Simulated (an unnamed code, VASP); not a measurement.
# TaBr3F3 in VASP and in the unnamed code

```xyz
7
Lattice="5.3908 0.0000 0.0000 0.0000 5.3908 0.0000 0.0000 0.0000 5.3908" Properties=species:S:1:pos:R:3 pbc="T T T"
Ta    2.6954    2.6954    2.6954
Br    2.6954    0.0000    0.0000
Br    0.0000    2.6954    0.0000
Br    0.0000    0.0000    2.6954
F     2.6954    2.6954    0.0000
F     0.0000    2.6954    2.6954
F     2.6954    0.0000    2.6954
```

Change from the starting cell: species swapped into the Ce3GaBr3 type (Pm-3m, No. 221).

Alike in both runs: task relaxation of cell and atoms; functional PBE; k mesh 4 × 4 × 4; occupations gaussian, width 0.1 eV; no spin polarisation.

|  | VASP | unnamed code |
| --- | --- | --- |
| version | VASP 6.6.1 | unnamed code |
| potentials or method | VASP PAW PBE potentials, release 64 (Ta_pv, Br, F) | scalar-relativistic, plane waves, PAW |
| plane-wave cutoff (eV) | 600 | 420 |
| valence electrons in the cell | 53 | 55 |

|  | VASP | unnamed code | unnamed code less VASP |
| --- | --- | --- | --- |
| gap on the k mesh at the Fermi level, each at its own relaxed structure (eV) | none | none | - |
| relaxed volume (Å³/atom) | 18.17 | 18.27 | +0.103 |
| relaxed cell length with the largest relative difference (Å) | 5.029 | 5.038 | +0.0095 |
| energy change over the relaxation (meV/atom) | -137 | -132 | +4.4 |

A gap of «none» marks a metal or a gap that the smearing closes. The two sets of potentials don't hold the same shells in valence.

Caveats: the volume moved by over 15 %; an odd number of electrons without spin polarisation forces a metal; a magnetic or distorted state may lie lower. Spin-orbit coupling is left out, which matters for the levels of Ta.

Cost of the runs:

- unnamed code: 37 s of wall time on 1 thread of an Arm Neoverse N1, started by `dft run input.yaml --threads 1 --pin off --max-ram 2048MiB --backend cpu --events-out ev --progress --plain --runs-dir out`.

Each run was timed once on a host shared with other jobs, which can slow it. The unnamed code's time covers its whole relaxation, of 5 steps. The unnamed code was a development build.
